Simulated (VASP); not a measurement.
InSb (relaxed from the zinc blende structure, space group F-43m) is relaxed at rising pressure, each step from the one before. Symmetry mostly holds the structure type, and other phases were not tried. The mesh follows the cell, and a change of mesh leaves a small step in the series.

```xyz
2
Lattice="0.0000 3.2592 3.2592 3.2592 0.0000 3.2592 3.2592 3.2592 0.0000" Properties=species:S:1:pos:R:3 pbc="T T T"
In     0.0000     0.0000     0.0000
Sb     1.6296     1.6296     1.6296
```

The numbers are results of PBEsol GGA, VASP's PBE PAW potentials (set 64) (plane waves; VASP), not measurements. Numerical set-up: 500 eV cut-off, Γ-centred meshes as listed, first-order Methfessel-Paxton smearing of 0.10 eV at 0 GPa and Gaussian smearing of 0.05 eV at all higher pressures, potentials In_d Sb.

| P (GPa) | V (Å³/atom) | H − H(0) (eV/atom) | space group | k-mesh |
|---|---|---|---|---|
| 0 | 34.62 | 0.000 | F-43m | 10×10×10 |
| 5 | ___ | ___ | F-43m | 7×7×7 |
| 10 | 29.57 | 1.986 | F-43m | 7×7×7 |
| 20 | 26.86 | 3.738 | F-43m | 8×8×8 |
| 30 | 25.06 | 5.355 | F-43m | 8×8×8 |
| 45 | ___ | ___ | F-43m | 8×8×8 |

Fill in the missing entries.

- 5, V (Å³/atom): 31.57
- 5, H − H(0) (eV/atom): 1.035
- 45, V (Å³/atom): 23.13
- 45, H − H(0) (eV/atom): 7.607

Pressures at which the relaxation failed are left out.

Zinc blende (F-43m) is InSb's known phase at ambient pressure. Under pressure real InSb turns into denser phases, so the strongly compressed rows describe a structure held by symmetry, not the stable one.
